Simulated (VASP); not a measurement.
# NMR shieldings and orbital susceptibility: step DQ far too short for the threshold

Each of these inputs has this fault, where another one for the same material works. The last column compares the two results.

| Material | Functional | What happens |
|---|---|---|
| H₂S, molecule in box | LDA | span off by up to 7.2 ppm; isotropic shielding off by up to 2.6 ppm |
| AlH₃S, molecule in box | PBE | isotropic shielding off by up to 36.4 ppm; span off by up to 15.0 ppm |
| CH₂BrF, molecule in box | PBE | isotropic shielding off by up to 99.0 ppm; span off by up to 28.7 ppm |
| H₂Te, molecule in box | PBE | isotropic shielding off by up to 29 ppm; span off by up to 41 ppm |
| SOF₂, molecule in box | PBE | isotropic shielding off by up to 25.7 ppm; span off by up to 38.1 ppm |
| BBrCl₂, molecule in box | PBEsol | isotropic shielding off by up to 195.5 ppm; span off by up to 166.8 ppm |
| PF₃, molecule in box | LDA | isotropic shielding off by up to 20.6 ppm; span off by up to 26.6 ppm |

The input for H₂S that works:

INCAR:
```
SYSTEM = H2S
GGA = CA ; PREC = Accurate
ENCUT = 400 ; EDIFF = 1E-7
LREAL = .FALSE. ; LASPH = .TRUE.
ALGO = Normal ; NELM = 120
LWAVE = .FALSE. ; LCHARG = .FALSE.
LCHIMAG = .TRUE. ; LNMR_SYM_RED = .TRUE.
NLSPLINE = .TRUE. ; ISMEAR = 0
SIGMA = 0.01
```

KPOINTS:
```
k-points
0
Gamma
  1 1 1
```

POSCAR:
```
H2S
1.0
    9.0900000000      0.0000000000      0.0000000000
    0.0000000000      9.7100000000      0.0000000000
    0.0000000000      0.0000000000      8.6500000000
S H
1 2
Direct
    0.5598954901      0.4566529253      0.5375838150
    0.5161551216      0.5883007214      0.5281618497
    0.4401045099      0.4116992786      0.4624161850
```

Commands:
```
cat potpaw_LDA.64/S/POTCAR potpaw_LDA.64/H/POTCAR > POTCAR
mpirun -np 4 vasp_std > vasp.out
```

Changes against the working input:
```
- EDIFF = 1e-07
+ EDIFF = 1e-05
+ DQ = 1e-06
```

The working inputs serve as the yardstick here. Their own meshes and cutoffs needn't be converged.

Cost: 21 timed runs behind this (inputs of 3 to 5 atoms) took 23 s to 2.4 h of wall time each (median 3.3 min), on 4 MPI ranks of various AMD EPYC and Intel Xeon processors. Among them: LDA relaxation (2 runs, 3 to 4 atoms), 15 min to 1.8 h each; PBEsol relaxation (4 atoms), 1.7 h; PBE relaxation (4 runs, 3 to 5 atoms), 41 min to 2.4 h each. The times give a sense of scale, and aren't a controlled comparison. The hosts were shared with other jobs, which can slow a run.
